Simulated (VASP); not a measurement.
# AlICl₂: screened Coulomb integrals of an active space by constrained RPA: how much room the molecule needs

AlICl₂, molecule in box, 4 atoms in the cell. PBE, constrained RPA for the effective Coulomb interaction; PAW potentials Cl_GW, Al_GW, I_GW (PBE set).

| Room added around the molecule (Å) | Empty bands asked for | Screened Coulomb integral, mean over all pairs of target states (eV) | Bare Coulomb integral, mean over all pairs (eV) | Screened exchange between different states, mean (eV) | Bare exchange between different states, mean (eV) |
|---|---|---|---|---|---|
| 5 | 147 | 5.13 | 7.16 | 0.10 | 0.14 |
| 7 | 291 | ? | ? | ? | ? |
| 9 | 506 | 5.64 | 6.94 | 0.12 | 0.17 |
| 11 | 807 | 5.68 | 6.89 | 0.12 | 0.17 |

What would be expected in the open row?

Answer: Screened Coulomb integral, mean over all pairs of target states (eV): 5.51, Bare Coulomb integral, mean over all pairs (eV): 6.99, Screened exchange between different states, mean (eV): 0.11, Bare exchange between different states, mean (eV): 0.16.

## Input of the first row

INCAR.step1:
```
SYSTEM = AlICl2
ENCUT = 350
PREC = Accurate
ISMEAR = -1
SIGMA = 0.02
LASPH = .TRUE.
EDIFF = 1E-7
GGA = PE
ALGO = Normal
NELM = 150
LWAVE = .TRUE.
LCHARG = .FALSE.
```

INCAR.step2, as INCAR.step1 but for:
```
- NELM = 150
+ NELM = 40
+ NELMIN = 12
+ NBANDS = 159
+ LOPTICS = .TRUE.
```

INCAR.step3:
```
SYSTEM = AlICl2
ENCUT = 350
PREC = Accurate
ISMEAR = -1
SIGMA = 0.02
LASPH = .TRUE.
GGA = PE
ALGO = CRPA
NBANDS = 160
ENCUTGW = 80
PRECFOCK = Fast
LOCALIZED_BASIS = BLOCH
LWAVE = .FALSE.
LCHARG = .FALSE.
NCRPA_BANDS = 12 13
NTARGET_STATES = 12 13
```

KPOINTS:
```
k-points
0
Gamma
  1 1 1
```

POSCAR:
```
AlICl2
1.0
    7.2400000000      0.0000000000      0.0000000000
    0.0000000000      8.3400000000      0.0000000000
    0.0000000000      0.0000000000      8.1300000000
Cl Al I
2 1 1
Direct
    0.6544337000      0.6080455600      0.6922570700
    0.6139088400      0.2997242200      0.3884932400
    0.5473480700      0.5279976000      0.4703997600
    0.3455663000      0.7002757800      0.3077429300
```

Commands (each step's output is kept before the next begins):
```
cat potpaw_PBE.64/Cl_GW/POTCAR potpaw_PBE.64/Al_GW/POTCAR potpaw_PBE.64/I_GW/POTCAR > POTCAR
cp INCAR.step1 INCAR
mpirun -np 8 vasp_std > vasp.out
cp INCAR.step2 INCAR
mpirun -np 8 vasp_std > vasp.out
cp INCAR.step3 INCAR
mpirun -np 8 vasp_std > vasp.out
```

VASP 6.6.1 took 12 s on 8 cores (Intel Xeon Platinum 8488C (Sapphire Rapids)), a shared host.
